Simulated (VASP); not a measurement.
# WSeS in VASP: single point with PBEsol

Aim: the single point of WSeS with PBEsol.

All numbers are computed with VASP 6.6.1; they aren't measurements. Logs are shortened: lines on timing, memory, paths and dates and some standing lists are left out, and cuts for length are marked.

## (1) The cell of the first run

The cell holds a sheet with vacuum, 3 atoms: a = 3.181 Å, b = 3.181 Å, c = 19.253 Å, α = 90.00°, β = 90.00°, γ = 120.00°.

## (2) Single point, PBEsol

The input, INCAR:

```
  PREC = Accurate
  ENCUT = 400
  EDIFF = 1E-6
  ISMEAR = 0
  SIGMA = 0.03
  LREAL = False
  LASPH = True
  NELM = 120
  ALGO = Normal
  ISIF = 2
  LWAVE = False
  LCHARG = True
  LDIPOL = True
  IDIPOL = 3
  DIPOL = 0.5 0.5 0.499
  GGA = PS
  LELF = True
  LVHAR = True
  LVACPOTAV = True
  NBANDS = 20
  GGA_COMPAT = False
  NELMDL = -8
```

The input, KPOINTS:

```
Automatic mesh
0
Gamma
  12 12 1
```

The input, POSCAR:

```
WSeS
1.0
    3.1813365216      0.0000000000      0.0000000000
   -1.5906682608      2.7551182457      0.0000000000
    0.0000000000      0.0000000000     19.2530684274
S W Se
1 1 1
Direct
    0.6666666667      0.3333333333      0.4155181825
    0.3333333333      0.6666666667      0.4955151026
    0.6666666667      0.3333333333      0.5844818175
```

Potentials or basis: VASP PAW PBE potentials, release 64 (S, W_sv, Se).

On the command line:

```bash
cat potpaw_PBE.64/S/POTCAR potpaw_PBE.64/W_sv/POTCAR potpaw_PBE.64/Se/POTCAR > POTCAR
mpirun -np 1 vasp_std > vasp.out
```

OUTCAR:

```text
PREC = Accurate
   ENCUT = 400
   EDIFF = 1E-6
   ISMEAR = 0
   LREAL = False
   LASPH = True
   NELM = 120
   ISIF = 2
   GGA = PS
   NELMDL = -8

 ion  position               nearest neighbor table
   1  0.667  0.333  0.416-   2 2.40   2 2.40   2 2.40
   2  0.333  0.667  0.496-   1 2.40   1 2.40   1 2.40   3 2.51   3 2.51   3 2.51
   3  0.667  0.333  0.584-   2 2.51   2 2.51   2 2.51

  LATTYP: Found a hexagonal cell.
 ALAT       =     3.1813365216
 C/A-ratio  =     6.0518804901

  Lattice vectors:

 A1 = (   3.1813365216,   0.0000000000,   0.0000000000)
 A2 = (  -1.5906682608,   2.7551182457,   0.0000000000)
 A3 = (   0.0000000000,   0.0000000000,  19.2530684274)

Analysis of symmetry for initial positions (statically):
=====================================================================
 Subroutine PRICEL returns:
 Original cell was already a primitive cell.

 Routine SETGRP: Setting up the symmetry group for a
 hexagonal supercell.

 Subroutine GETGRP returns: Found  6 space group operations
 (whereof  6 operations were pure point group operations)
 out of a pool of 24 trial point group operations.

The static configuration has the point symmetry C_3v.

Analysis of symmetry for dynamics (positions and initial velocities):
=====================================================================
 Subroutine PRICEL returns:
 Original cell was already a primitive cell.

 Routine SETGRP: Setting up the symmetry group for a
 hexagonal supercell.

 Subroutine GETGRP returns: Found  6 space group operations
 (whereof  6 operations were pure point group operations)
 out of a pool of 24 trial point group operations.

The dynamic configuration has the point symmetry C_3v.

 Subroutine INISYM returns: Found  6 space group operations
 (whereof  6 operations are pure point group operations),
 and found     1 'primitive' translations

----------------------------------------------------------------------------------------

                                     Primitive cell

  volume of cell :     168.7523

  direct lattice vectors                    reciprocal lattice vectors
     3.181336522  0.000000000  0.000000000     0.314333298  0.181480414  0.000000000
    -1.590668261  2.755118246  0.000000000     0.000000000  0.362960828  0.000000000
     0.000000000  0.000000000 19.253068427     0.000000000  0.000000000  0.051939773

  length of vectors
     3.181336522  3.181336522 19.253068427     0.362960828  0.362960828  0.051939773

  position of ions in fractional coordinates (direct lattice)
     0.666666667  0.333333333  0.415518183
     0.333333333  0.666666667  0.495515103
     0.666666667  0.333333333  0.584481817

  ion indices of the primitive-cell ions
   primitive index   ion index
                 1           1
                 2           2
                 3           3

----------------------------------------------------------------------------------------

 KPOINTS: Automatic mesh

Automatic generation of k-mesh.
 Grid dimensions read from file:
 generate k-points for:   12   12    1

 Generating k-lattice:

  Cartesian coordinates                     Fractional coordinates (reciprocal lattice)
     0.026194441  0.015123368  0.000000000     0.083333333  0.000000000  0.000000000
     0.000000000  0.030246736  0.000000000     0.000000000  0.083333333  0.000000000
     0.000000000  0.000000000  0.051939773     0.000000000  0.000000000  1.000000000

  Length of vectors
     0.030246736  0.030246736  0.051939773

  Shift w.r.t. Gamma in fractional coordinates (k-lattice)
     0.000000000  0.000000000  0.000000000

 Subroutine IBZKPT returns following result:
 ===========================================

 Found     19 irreducible k-points:

 Following reciprocal coordinates:
            Coordinates               Weight
  0.000000  0.000000  0.000000      1.000000
  0.083333  0.000000  0.000000      6.000000
  0.166667  0.000000  0.000000      6.000000
  0.250000 -0.000000  0.000000      6.000000
  0.333333  0.000000  0.000000      6.000000
  0.416667 -0.000000  0.000000      6.000000
[... 11 lines left out ...]
  0.333333  0.250000  0.000000     12.000000
  0.333333  0.333333  0.000000      2.000000
   k-points           NKPTS =     19   k-points in BZ     NKDIM =     19   number of bands    NBANDS=     20
   number of dos      NEDOS =    301   number of ions     NIONS =      3
   total plane-waves  NPLWV =  72576
   dimension x,y,z NGX =    24 NGY =   24 NGZ =  126
   dimension x,y,z NGXF=    48 NGYF=   48 NGZF=  252
   ions per type =               1   1   1
   NGX,Y,Z   is equivalent  to a cutoff of  12.54, 12.54, 10.88 a.u.
   NGXF,Y,Z  is equivalent  to a cutoff of  25.08, 25.08, 21.76 a.u.
 SYSTEM =  unknown system
   PREC   = accura    normal or accurate (medium, high low for compatibility)
   ISTART =      0    job   : 0-new  1-cont  2-samecut
   ICHARG =      2    charge: 1-file 2-atom 10-const
   ISPIN  =      1    spin polarized calculation?
   LNONCOLLINEAR =      F non collinear calculations
   LSORBIT =      F    spin-orbit coupling
   LASPH  =      T    aspherical Exc in radial PAW
   ENCUT  =  400.0 eV  29.40 Ry    5.42 a.u.   5.19  5.19 31.40*2*pi/ulx,y,z
   NELM   =    120;   NELMIN=  2; NELMDL= -8     # of ELM steps
   EDIFF  = 0.1E-05   stopping-criterion for ELM
   LREAL  =      F    real-space projection
   EDIFFG = 0.1E-04   stopping-criterion for IOM
   NSW    =      0    number of steps for IOM
   IBRION =     -1    ionic relax: 0-MD 1-quasi-New 2-CG
   NFREE  =      0    steps in history (QN), initial steepest desc. (CG)
   ISIF   =      2    stress and relaxation
   ISYM   =      2    0-nonsym 1-usesym 2-fastsym
   POTIM  = 0.5000    time-step for ionic-motion
   TEBEG  =    0.0;   TEEND  =   0.0 temperature during run
   PSTRESS=    0.0 pullay stress
   NELECT =      26.0000    total number of electrons
   NUPDOWN=      -1.0000    fix difference up-down
   EMIN   =  10.00;   EMAX   =-10.00  energy-range for DOS
   EFERMI =   0.00;   METHOD = LEGACY
   ISMEAR =     0;   SIGMA  =   0.03  broadening in eV -4-tet -1-fermi 0-gaus
   EFERMI_NEDOS =   21; number of points for ismear=-14 and -15
   IALGO  =     38    algorithm
   IMIX   =      4    mixing-type and parameters
     AMIX     =   0.40;   BMIX     =  1.00
     AMIX_MAG =   1.60;   BMIX_MAG =  1.00
  volume/ion in A,a.u.               =      56.25       379.60
  Fermi-wavevector in a.u.,A,eV,Ry     =   0.877639  1.658498 10.479895  0.770251
  Thomas-Fermi vector in A             =   1.997616
   LORBIT       =      0    0 simple, 1 ext, 2 COOP (PROOUT), +10 PAW based schemes
   GGA     = PS    functional components
   LHFCALC =     F    Hartree Fock is set to
   AEXX    =    0.0000 exact exchange contribution
   IVDW    =     0    specifies the selected vdW correction
   LEPSILON=     F    determine dielectric tensor
   LRPA    =     F    only Hartree local field effects (RPA)
 non-spin polarized calculation
 Gauss-broadening in eV      SIGMA  =   0.03
  energy-cutoff  :      400.00
  volume of cell :      168.75
 maximum number of plane-waves:      3083
 NGX is ok and might be reduce to    24
   NGX = 11   NGY = 11   NGZ = 63

 number of electron      25.9999999 magnetization

 dipolmoment           0.000000      0.000000     -0.033172 electrons x Angstroem

 Free energy of the ion-electron system (eV)
  ---------------------------------------------------
  ext. energy  EPLUGINS =         0.00000000
  ---------------------------------------------------
  free energy    TOTEN  =       -24.20551249 eV

  energy without entropy =      -24.20551249  energy(sigma->0) =      -24.20551249

 E-fermi :  -1.1763     XC(G=0):  -4.1652

 val. band max:       -1.4912874961   @ k =   0.3333   0.3333   0.0000
 cond. band min:       0.3039347793   @ k =   0.1667   0.1667   0.0000
 fundamental gap:      1.7952222754
 Fermi energy:        -1.1763144502

 k-point     1 :       0.0000    0.0000    0.0000
  band No.  band energies     occupation
      1     -75.3508      2.00000
      2     -39.6459      2.00000
      3     -39.4422      2.00000
      4     -39.4422      2.00000
      5     -16.5043      2.00000
      6     -14.9260      2.00000
[... 12 lines left out ...]
     19       3.8859      0.00000
     20       4.0369      0.00000

 k-point     2 :       0.0833    0.0000    0.0000
  band No.  band energies     occupation
      1     -75.3497      2.00000
      2     -39.6416      2.00000
      3     -39.4653      2.00000
      4     -39.4476      2.00000
      5     -16.3864      2.00000
      6     -14.8721      2.00000
[... 12 lines left out ...]
     19       4.0822      0.00000
     20       4.3507      0.00000

 k-point     3 :       0.1667    0.0000    0.0000
  band No.  band energies     occupation
      1     -75.3466      2.00000
      2     -39.6299      2.00000
      3     -39.5280      2.00000
      4     -39.4622      2.00000
      5     -16.0484      2.00000
      6     -14.7183      2.00000
[... 12 lines left out ...]
     19       4.4960      0.00000
     20       4.8982      0.00000

 k-point     4 :       0.2500   -0.0000    0.0000
  band No.  band energies     occupation
      1     -75.3423      2.00000
      2     -39.6143      2.00000
      3     -39.6122      2.00000
      4     -39.4821      2.00000
      5     -15.5390      2.00000
      6     -14.4908      2.00000
[... 314 lines left out ...]
 k-point    18 :       0.3333    0.2500    0.0000
  band No.  band energies     occupation
      1     -75.3322      2.00000
      2     -39.7202      2.00000
      3     -39.6194      2.00000
      4     -39.5757      2.00000
      5     -13.9912      2.00000
      6     -13.7903      2.00000
[... 12 lines left out ...]
     19       6.0980      0.00000
     20       7.4083      0.00000

 k-point    19 :       0.3333    0.3333    0.0000
  band No.  band energies     occupation
      1     -75.3317      2.00000
      2     -39.6934      2.00000
      3     -39.6603      2.00000
      4     -39.5735      2.00000
      5     -13.8933      2.00000
      6     -13.7310      2.00000
[... 12 lines left out ...]
     19       5.4877      0.00000
     20       7.6881      0.00000

------------------------ aborting loop because EDIFF is reached ----------------------------------------

  FORCE on cell =-STRESS in cart. coord.  units (eV):
  Direction    XX          YY          ZZ          XY          YZ          ZX
  --------------------------------------------------------------------------------------
  -------------------------------------------------------------------------------------
  Total        0.9205512      0.9205512      0.3111274      0.0000000     -0.0000000      0.0000000
  in kB        8.7399453      8.7399453      2.9539218      0.0000000     -0.0000000      0.0000000
  external PRESSURE =       6.8112708 kB  Pullay stress =       0.0000000 kB

 VOLUME and BASIS-vectors are now :
 -----------------------------------------------------------------------------
  energy-cutoff  :      400.00
  volume of cell :      168.75
      direct lattice vectors                 reciprocal lattice vectors
     3.181336522  0.000000000  0.000000000     0.314333298  0.181480414  0.000000000
    -1.590668261  2.755118246  0.000000000     0.000000000  0.362960828  0.000000000
     0.000000000  0.000000000 19.253068427     0.000000000  0.000000000  0.051939773

 POSITION                                       TOTAL-FORCE (eV/Angst)
 -----------------------------------------------------------------------------------
      1.59067      0.91837      8.00000        -0.000000      0.000000     -0.079795
     -0.00000      1.83675      9.54019         0.000000     -0.000000     -0.045321
      1.59067      0.91837     11.25307        -0.000000      0.000000      0.125116
 -----------------------------------------------------------------------------------
    total drift:                                0.000000     -0.000000      0.000321

  FREE ENERGIE OF THE ION-ELECTRON SYSTEM (eV)
  ---------------------------------------------------
  free  energy   TOTEN  =       -24.2055124938 eV

  energy  without entropy=      -24.2055124938  energy(sigma->0) =      -24.20551249

 vacuum level on the upper side and lower side of the slab         3.586         4.270
```

Wall time 94 s (1 thread of Intel Xeon 8481C, shared host); peak memory 0.27 GiB.

Results:

| Item | Value |
| --- | --- |
| Free energy | -24.2055 eV |
| Largest force | 0.125 eV/Å |
| Band gap on the k mesh | 1.80 eV (least direct gap 1.94 eV) |

Forces on the atoms (eV/Å):
```
S    0.000  0.000 -0.080
W    0.000  0.000 -0.045
Se   0.000  0.000  0.125
```

Levels at points of the mesh, in eV from the valence-band top:
```
           k point  band 11  band 12  band 13  band 14  band 15  band 16
(0.00, 0.00, 0.00)    -1.16    -1.16    -0.24     3.10     3.10     3.39
(0.50, 0.00, 0.00)    -2.24    -0.97    -0.86     2.91     3.12     3.96
```

Caveat: the PAW data sets were made with another functional, which shifts forces and pressure a little; spin-orbit coupling is left out, which moves the levels of the heavy elements.
